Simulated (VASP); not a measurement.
```
CELL_PARAMETERS angstrom
      1.82580    -3.16238     0.00000
      1.82580     3.16238     0.00000
      0.00000     0.00000     5.73240
ATOMIC_POSITIONS crystal
  Ho 0.33333 0.66667 0.25000
  Ho 0.66667 0.33333 0.75000
```

The base run (VASP): PBE GGA, plane waves, VASP's PBE PAW potentials (set 64). Numerical set-up: 400 eV cut-off, 10×10×6 Γ-centred mesh, first-order Methfessel-Paxton smearing of 0.10 eV, potentials Ho_3.

The 4f electrons are frozen in the core of the lanthanide potential, so the 4f levels and their magnetism are missing.

One setting is varied; ΔE counts from the most expensive setting. The base run took about 10 core-seconds. Times come from single runs on busy shared machines, so they are rough: good to a factor of about 2.

The pressure holds a Pulay error that falls with the cut-off, as the column shows.

```tsv
setting	cost over the base run	electronic steps	ΔE (meV/atom)	pressure (GPa)
ENCUT = 175	(withheld)	(withheld)	(withheld)	(withheld)
ENCUT = 225	within a factor of 2	11	4.7	-2.25
base run	reference	11	0.3	-2.16
ENCUT = 450	within a factor of 2	11	0.1	-2.16
ENCUT = 600	about 2 times	11	0.0	-2.15
ENCUT = 625	about 2 times	11	0.0	-2.15
ENCUT = 750	about 5 times	11	0.0	-2.15
```

### Question
Complete the blanks.

### Answer

- ENCUT = 175, cost over the base run: about 1/2
- ENCUT = 175, electronic steps: 12
- ENCUT = 175, ΔE (meV/atom): 18.7
- ENCUT = 175, pressure (GPa): -2.56

Left out are runs that failed, have no time on record or changed the cell.

The compound is Ho in the hcp structure. The cell was not relaxed at this level.
